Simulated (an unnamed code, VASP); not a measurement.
# Cross-check of W (W strained to the junction's net) between VASP and the unnamed code

One calculation is typed for both programs; each brings its own data sets. How far apart do they land? The structure shown is the end of the unnamed-code relaxation below.

Method: plane waves, with VASP 6.6.1 beside it; PBE, in the unnamed code.

### 1. Set-up

It takes space group I4/mmm (No. 139, tetragonal). The conventional cell has a = 3.125 Å, b = 3.125 Å, c = 3.233 Å, α = 90.00°, β = 90.00°, γ = 90.00°. Nearest to W lie 8 W at 2.74 Å.

Structure file:

```cif
data_structure
_symmetry_space_group_name_H-M 'I4/mmm'
_symmetry_Int_Tables_number 139
_cell_length_a 3.1250
_cell_length_b 3.1250
_cell_length_c 3.2328
_cell_angle_alpha 90.000
_cell_angle_beta 90.000
_cell_angle_gamma 90.000
_cell_volume 31.57
loop_
_atom_site_label
_atom_site_type_symbol
_atom_site_symmetry_multiplicity
_atom_site_Wyckoff_symbol
_atom_site_fract_x
_atom_site_fract_y
_atom_site_fract_z
_atom_site_occupancy
W1 W 2 a 0.00000 0.00000 0.00000 1
```

### 2. The unnamed code: relaxation, PBE

The unnamed code runs on its default PAW (the set named soft_2) files.

This run makes the geometry at which the two programs are then compared.

File input.yaml:

```yaml
crystal:
  lattice:
    - [3.125, 0.0, 0.0]
    - [0.0, 3.125, 0.0]
    - [0.0, 0.0, 3.2015]
  atoms:
    - { symbol: W, position: [0.0, 0.0, 0.0] }
    - { symbol: W, position: [0.5, 0.5, 0.5] }
kpoints:
  mp_grid: { grid: [12, 12, 10] }
scf:
  occupations: { method: fermi_dirac, width: 0.1 }
  max_iter: 150
hamiltonian:
  xc: pbe
relax:
  f_tol: 0.01
  max_steps: 40
  cell: { fix: [a, b, angles] }
```

Run with:

```console
$ dft run input.yaml --threads 4 --pin off --max-ram 12288MiB --backend cpu --events-out ev --progress --plain --runs-dir out
```

Numbers of over 12 decimals in the logs are rounded to 6 here.

The program printed:

```text
Engine: dft, x86_64-unknown-linux-gnu
Pseudopotentials: kind: paw
Pseudopotential: W, paw, valence charge 14, recommended cutoff 420 eV (normal), W.paw
Functional definition: PBE
  parameter kappa = 0.804
  parameter beta = 0.066725
  exchange = pbe_x(kappa = kappa, mu = beta*pi^2/3)
  correlation = pbe_c(beta = beta)
Crystal: 2 atoms, lattice volume = 31.265 Å³
Basis set: ecut = 420 eV, 619 PW (Γ), exchange–correlation on 48×48×48 points (8 copies of the dense FFT grid, shifted against one another)
Bands: 18, of which v1, the nominal top of the filled ones, is band 14 counted from 1 (13 counted from 0)
Symmetry: 32 space group operations
Space group: I4/mmm (ITA 139), of the structure as read, at distance tolerance 3.2e-5 Å
k-points: 168 of 1440
Non-local potential: W, projectors of the file, l = 0: 3, l = 1: 2, l = 2: 2, l = 3: 1
PAW form: soft (Blöchl's): semilocal exchange-correlation on the pseudo side does not see the compensation charge
PAW one-centre angular grid: W, 590 points (default); XC on 64 Gauss nodes
Initial density: superposition of atomic densities (neutral atoms: chi_scale 0, normalization atom), corrected by the library's trained network
Initial wavefunctions: pseudopotential atomic-orbital guess
Functional: x = pbe(κ = 0.804, μ = 0.219515), c = pbe(β = 0.066725)
SCF iter   1: F=—  HF=-20769.614098 eV  |F-HF|=—  |Δ(HF+E_count)|=         —  Δρ=1.93e-3  dr2=4.78e-4  ethr=1.77e-3  ⟨swp⟩=5.0  Hψ=12434  notcnv=0
preconditioner: auto → none  [metal: Δε(μ)=0.014 eV  Ē_g=5.716 eV  σ=0.100 eV  W_gap=0.03  n_scr=6 (ndim 8)  ℏωp=23.0 eV  f_vac=0.000  D(μ)=1.03/eV (n_scr^D=6)  sad-step TF]
SCF iter   2: F=—  HF=-20769.614820 eV  |F-HF|=—  |Δ(HF+E_count)|=   7.22e-4  Δρ=1.17e-3  dr2=1.89e-4  ethr=1.71e-6  ⟨swp⟩=2.4  Hψ=6679  notcnv=0
SCF iter   3: F=—  HF=-20769.614854 eV  |F-HF|=—  |Δ(HF+E_count)|=   3.42e-5  Δρ=2.71e-4  dr2=1.25e-5  ethr=6.75e-7  ⟨swp⟩=2.0  Hψ=5139  notcnv=0
SCF iter   4: F=—  HF=-20769.614841 eV  |F-HF|=—  |Δ(HF+E_count)|=   1.36e-5  Δρ=9.79e-5  dr2=1.20e-6  ethr=4.45e-8  ⟨swp⟩=2.9  Hψ=5435  notcnv=0
iter 5 did not close the SCF: its close was put off for the readings that it lacked (scf_convergence_deferred on its scf_iter line)
SCF iter   5: F=-20769.614840 eV  HF=-20769.614840 eV  |F-HF|=5.75e-10  |Δ(HF+E_count)|=   3.11e-7  Δρ=4.60e-6  dr2=3.56e-9  ethr=4.30e-9  ⟨swp⟩=2.1  Hψ=5100  notcnv=0
SCF iter   6: F=-20769.614840 eV  HF=-20769.614840 eV  |F-HF|=1.24e-10  |Δ(HF+E_count)|=  2.22e-10  Δρ=1.25e-6  dr2=1.66e-10  ethr=1.27e-11  ⟨swp⟩=1.5  Hψ=9587  notcnv=0
SCF 1 converged in 6 iterations: F = -20769.614840 eV  dr2 = 1.66e-10
  greatest PAW one-centre occupation: 1.000 electrons in one spin orbital (limit 2), on the W atom at site 1 (counted from 0), in its partial waves of l = 0
relax step   1: F+E_penalty+E_count = -20769.61484025 eV  Δ(F+E_penalty+E_count) = +0.000e0 eV  max|allowed force component| = 1.578e-30 eV/Å  Δτ_max = 0.0000 Å  P = +10.395 GPa  Ω = 31.265 Å³  fix = [a, b, alpha, beta, gamma]  reactions: a +13.086, b +13.086 GPa  (6 SCF iters, dr2 threshold 1.00e-7 eV, accepted)
[...]
relax step   2: F+E_penalty+E_count = -20769.58896157 eV  Δ(F+E_penalty+E_count) = +2.588e-2 eV  max|allowed force component| = 4.733e-30 eV/Å  Δτ_max = 0.0000 Å  P = -0.436 GPa  Ω = 32.375 Å³  energy of the carried Pulay correction = -5.386e-4 eV  fix = [a, b, alpha, beta, gamma]  (6 SCF iters, dr2 threshold 2.00e-7 eV, rejected (line search))
[...]
relax step   3: F+E_penalty+E_count = -20769.61931747 eV  Δ(F+E_penalty+E_count) = -4.477e-3 eV  max|allowed force component| = 2.662e-30 eV/Å  Δτ_max = 0.0000 Å  P = +6.871 GPa  Ω = 31.601 Å³  energy of the carried Pulay correction = -1.651e-4 eV  fix = [a, b, alpha, beta, gamma]  reactions: a +10.561, b +10.561 GPa  (6 SCF iters, accepted)
[...]
relax step   4: F+E_penalty+E_count = -20769.61938405 eV  Δ(F+E_penalty+E_count) = -6.658e-5 eV  max|allowed force component| = 1.104e-29 eV/Å  Δτ_max = 0.0000 Å  P = +7.187 GPa  Ω = 31.570 Å³  energy of the carried Pulay correction = -1.500e-4 eV  fix = [a, b, alpha, beta, gamma]  reactions: a +10.791, b +10.791 GPa  (7 SCF iters, dr2 threshold 2.00e-7 eV, accepted)
[...]
relax step   5: F+E_penalty+E_count = -20769.61953310 eV  Δ(F+E_penalty+E_count) = -1.490e-4 eV  max|allowed force component| = 5.423e-31 eV/Å  Δτ_max = 0.0000 Å  P = +7.186 GPa  Ω = 31.570 Å³  fix = [a, b, alpha, beta, gamma]  reactions: a +10.789, b +10.789 GPa  stress off target by 2.01e-2 GPa on what of the cell is left free  SCF on the basis re-selected at this cell (its energy is not comparable with the rows above)  (8 SCF iters)
basis re-selected at this cell: Δ(F+E_penalty+E_count) = -1.490e-4 eV, ΔP = -0.001 GPa vs the last step (what re-selecting the basis moved, of the pressure what is left beyond the Pulay correction that the steps carried, after the strain that the cell walked since its last selection, with what the two solves' SCF thresholds leave and, on support functions, any second-order correction that the steps lacked; it is no m [...]
SCF converged after 8 iterations
Free energy (F): -20769.619533 eV
Harris-Foulkes:  -20769.619533 eV  (|F-HF|=3.64e-12)
Internal energy: -20769.585605 eV  (E = F + TS)
E sigma→0 (E₀):  -20769.602569 eV
Entropy (-TS):   -0.033928 eV (-16.964 meV/atom)
Fermi energy:    22.714522 eV
--- Per-component energies (eV) ---
  E_band       = -159.726439
  E_kinetic    = 901.287860
  E_local      = -1191.382921  (includes V_loc(G=0)·N_el)
  E_nonlocal   = 0.759929
  E_hartree    = 428.932467
  E_xc         = -534.436144
  E_vxc        = -478.314750  (∫ρ·V_xc dr)
  E_paw        = -17124.977744  (= ΣΔE_a)
  E_vpaw       = -249.941365  (= ΣTr[D̂ρ^β])
  E_aug_tail   = -0.000126  (compensation charges beyond the density's cutoff)
  E_ewald      = -3249.768925
  E_smearing   = -0.033928  (= −TS)
  E_closure    = 0.000000  (closes the sum)
  Σ components = -20769.619533   (vs F -20769.619533, Δ=0.00e0)
--- Forces (eV/Å), atoms counted from 1 ---
  atom   1  W      0.00000000    -0.00000000     0.00000000
  atom   2  W     -0.00000000    -0.00000000     0.00000000
  max |Σ_I F_I| component: 2.56e-30 eV/Å
--- Stress (GPa, compression-positive) ---
       10.788891      -0.000000       0.000000
       -0.000000      10.788891      -0.000000
        0.000000      -0.000000      -0.020112
  P = ⅓ Tr σ = 7.1859 GPa (71.859 kbar)
--- Relaxed structure (4 steps of the walk, 3 accepted, 1 SCFs on fresh bases) ---
  F+E_penalty+E_count = -20769.61953310 eV   max|allowed force component| = 5.423e-31 eV/Å   (the final SCF, on the basis selected at the relaxed cell)
  cell:  # Å, volume = 31.5699 Å³
    - [3.125, 0, 0]
    - [0, 3.125, 0]
    - [0, 0, 3.232759]
  atoms:
    - { symbol: W, position: [0.0, 0.0, 0.0] }
    - { symbol: W, position: [0.5, 0.5, 0.5] }
```

It took 6.5 s on 4 threads of Intel Xeon Platinum 8375C at 2.90GHz (Ice Lake), shared host; peak memory 0.44 GiB.

### 3. VASP: single point, PBE

The same cell, functional, mesh and smearing now go to VASP, with its own data sets.

Lines of VASP's logs that name or quote its potential files are left out.

File INCAR:

```
SYSTEM = W
PREC = Accurate
ENCUT = 600
EDIFF = 1E-06
NELM = 120
ISMEAR = -1
SIGMA = 0.1
LREAL = .FALSE.
ALGO = Normal
GGA = PE
NBANDS = 12
LASPH = .TRUE.
LORBIT = 11
LWAVE = .FALSE.
LCHARG = .FALSE.
ISIF = 2
GGA_COMPAT = .FALSE.
```

File POSCAR:

```
W
1.0
    3.1250000000      0.0000000000      0.0000000000
    0.0000000000      3.1250000000      0.0000000000
    0.0000000000      0.0000000000      3.2327585569
W
2
Direct
    0.0000000000      0.0000000000      0.0000000000
    0.5000000000      0.5000000000      0.5000000000
```

File KPOINTS:

```
Automatic mesh
0
Gamma
12 12 10
0 0 0
```

PAW data sets: W (PBE family, release 64).

Run with:

```console
$ mpirun -np 1 vasp_std
```

The program printed:

```text
[banner, memory and clock lines left out]
running    1 mpi-ranks, on    1 nodes
 distrk:  each k-point on    1 cores,    1 groups
 distr:  one band on    1 cores,    1 groups

 POSCAR found type information on POSCAR W
 POSCAR found :  1 types and       2 ions
 LDA part: xc-table for (Slater+PW92), standard interpolation
 POSCAR, INCAR and KPOINTS ok, starting setup
 FFT: planning ... GRIDC
 FFT: planning ... GRID_SOFT
 FFT: planning ... GRID
 WAVECAR not read
 entering main loop
       N       E                     dE             d eps       ncg     rms          rms(c)
DAV:   1     0.397879660893E+02    0.39788E+02   -0.58795E+03  4032   0.988E+02
DAV:   2    -0.240712157237E+02   -0.63859E+02   -0.58849E+02  4696   0.242E+02
DAV:   3    -0.273118197552E+02   -0.32406E+01   -0.31062E+01  5108   0.447E+01
DAV:   4    -0.273643289759E+02   -0.52509E-01   -0.52300E-01  4412   0.550E+00
DAV:   5    -0.273646870554E+02   -0.35808E-03   -0.35803E-03  4836   0.434E-01    0.289E+01
DAV:   6    -0.264123644798E+02    0.95232E+00   -0.66275E-01  4376   0.578E+00    0.144E+01
DAV:   7    -0.260316689017E+02    0.38070E+00   -0.79397E-01  4728   0.628E+00    0.527E-01
DAV:   8    -0.260288310899E+02    0.28378E-02   -0.63220E-03  4280   0.565E-01    0.197E-01
DAV:   9    -0.260285596299E+02    0.27146E-03   -0.36259E-04  4872   0.121E-01    0.233E-02
DAV:  10    -0.260285667821E+02   -0.71522E-05   -0.82012E-06  4568   0.303E-02    0.187E-02
DAV:  11    -0.260285636502E+02    0.31319E-05   -0.15003E-06  2496   0.806E-03    0.579E-04
DAV:  12    -0.260285637952E+02   -0.14495E-06   -0.11202E-07  2188   0.332E-03
   1 F= -.26028564E+02 E0= -.26011748E+02  d E =-.336308E-01
```

OUTCAR, selected parts (step 3):

```text
ion  position               nearest neighbor table
   1  0.000  0.000  0.000-   2 2.74   2 2.74   2 2.74   2 2.74   2 2.74   2 2.74   2 2.74   2 2.74

  LATTYP: Found a simple tetragonal cell.
 ALAT       =     3.1250000000
 C/A-ratio  =     1.0344827382

 Subroutine GETGRP returns: Found 16 space group operations
 (whereof 16 operations were pure point group operations)

The static configuration has the point symmetry D_4h.

 Found    168 irreducible k-points:

   k-points           NKPTS =    168   k-points in BZ     NKDIM =    168   number of bands    NBANDS=     12

   dimension x,y,z NGX =    28 NGY =   28 NGZ =   28
   dimension x,y,z NGXF=    56 NGYF=   56 NGZF=   56

   ENCUT  =  600.0 eV  44.10 Ry    6.64 a.u.   6.24  6.24  6.46*2*pi/ulx,y,z

   NELECT =      12.0000    total number of electrons

 k-points in reciprocal lattice and weights: Automatic mesh
   0.00000000  0.00000000  0.00000000       0.001
   0.08333333  0.00000000  0.00000000       0.003
   0.16666667  0.00000000  0.00000000       0.003
   0.25000000  0.00000000  0.00000000       0.003
   0.33333333  0.00000000  0.00000000       0.003
   0.41666667  0.00000000  0.00000000       0.003
   0.50000000  0.00000000  0.00000000       0.001
   0.08333333  0.08333333  0.00000000       0.003
   0.16666667  0.08333333  0.00000000       0.006
[...]
0.50000000  0.41666667  0.50000000       0.003
   0.50000000  0.50000000  0.50000000       0.001

 average (electrostatic) potential at core
       1 -37.8498       2 -37.8498

 E-fermi :   7.8506

 k-point     1 :       0.0000    0.0000    0.0000
  band No.  band energies     occupation
    ...
      2       1.9625      2.00000
      3       2.0605      2.00000
      4       6.4772      2.00000
      5       6.4772      2.00000
      6       6.9163      1.99982
      7       9.7950      0.00000
      8      10.3878      0.00000
      9      12.9197      0.00000
     10      13.0667      0.00000
     11      13.0667      0.00000
    ...

 k-point     2 :       0.0833    0.0000    0.0000
  band No.  band energies     occupation
    ...
      2       2.0645      2.00000
      3       2.1901      2.00000
      4       6.4520      2.00000
      5       6.5579      2.00000
      6       6.8871      1.99987
      7       9.7589      0.00000
      8      10.2659      0.00000
      9      12.2067      0.00000
     10      12.2459      0.00000
     11      12.8958      0.00000
    ...

 k-point     3 :       0.1667    0.0000    0.0000
  band No.  band energies     occupation
    ...
      2       2.3448      2.00000
      3       2.5645      2.00000
      4       6.3994      2.00000
      5       6.7982      1.99995
      6       6.8231      1.99993
      7       9.2257      0.00000
      8      10.3902      0.00000
      9      10.8530      0.00000
     10      11.0256      0.00000
     11      12.4173      0.00000
    ...

  Total        1.4433646      1.4433646     -0.7068183      0.0000000      0.0000000     -0.0000000
  in kB       73.2509609     73.2509609    -35.8711275      0.0000000      0.0000000     -0.0000000
  external PRESSURE =      36.8769314 kB  Pullay stress =       0.0000000 kB

  energy-cutoff  :      600.00
  volume of cell :       31.57
      direct lattice vectors                 reciprocal lattice vectors
     3.125000000  0.000000000  0.000000000     0.320000000  0.000000000  0.000000000
     0.000000000  3.125000000  0.000000000     0.000000000  0.320000000  0.000000000
     0.000000000  0.000000000  3.232758557     0.000000000  0.000000000  0.309333339

 POSITION                                       TOTAL-FORCE (eV/Angst)
 -----------------------------------------------------------------------------------
      0.00000      0.00000      0.00000        -0.000000     -0.000000      0.000000
      1.56250      1.56250      1.61638         0.000000      0.000000      0.000000
 -----------------------------------------------------------------------------------
    total drift:                                0.000000      0.000000      0.000000

  FREE ENERGIE OF THE ION-ELECTRON SYSTEM (eV)
  ---------------------------------------------------
  free  energy   TOTEN  =       -26.0285637952 eV

  energy  without entropy=      -25.9949329745  energy(sigma->0) =      -26.01174838

 total charge
# of ion       s       p       d       tot
------------------------------------------
    1        0.682   0.728   4.163   5.572
    2        0.682   0.728   4.163   5.572
--------------------------------------------------
tot          1.363   1.456   8.326  11.144

[... 3 further parts left out ...]
```

The run ends at a pressure of 3.69 GPa.

### 4. Side by side

Known differences besides the potentials themselves: the data sets hold 28 valence electrons in the unnamed code (on its default PAW (the set named soft_2) files) and 12 in VASP; the cutoff is 420 eV in the unnamed code and 600 eV in VASP; the unnamed code's pressure holds a Pulay correction, VASP's none. Total energies have different zeros and are not compared.

Compared:

```csv
quantity,unnamed code,VASP,difference
pressure (GPa),7.19,3.69,+3.50
```

### 5. What came out

```json
{
  "difference in pressure (single point, PBE)": "3.5 GPa"
}
```

What this shows: The difference in pressure is 3.5 GPa (single point, PBE), beyond the 1 GPa picked in this series as the mark of a large difference. The data sets hold unlike numbers of valence electrons (28 in the unnamed code and 12 in VASP), so part of the differences may come from the potentials. What causes the difference of the single point, PBE pair stays open here. Such differences can come from data sets, numerical settings and the points named under the comparisons, not from the functional's error against experiment.

[Lines on the potential files, build, host, timing and source positions are cut from VASP's logs without a mark.]

[Logs are printed without paths, hosts, clocks, repeated set-up lines and the standing remarks that a program may print on its own settings, such as how far it seeks lower states.]

[Hosts, paths, dates, database ids (printed as entryN), source tags and the programs' standing remarks are cut or masked in the printed files.]

[VASP runs that did not converge can be left out without a line of their own.]
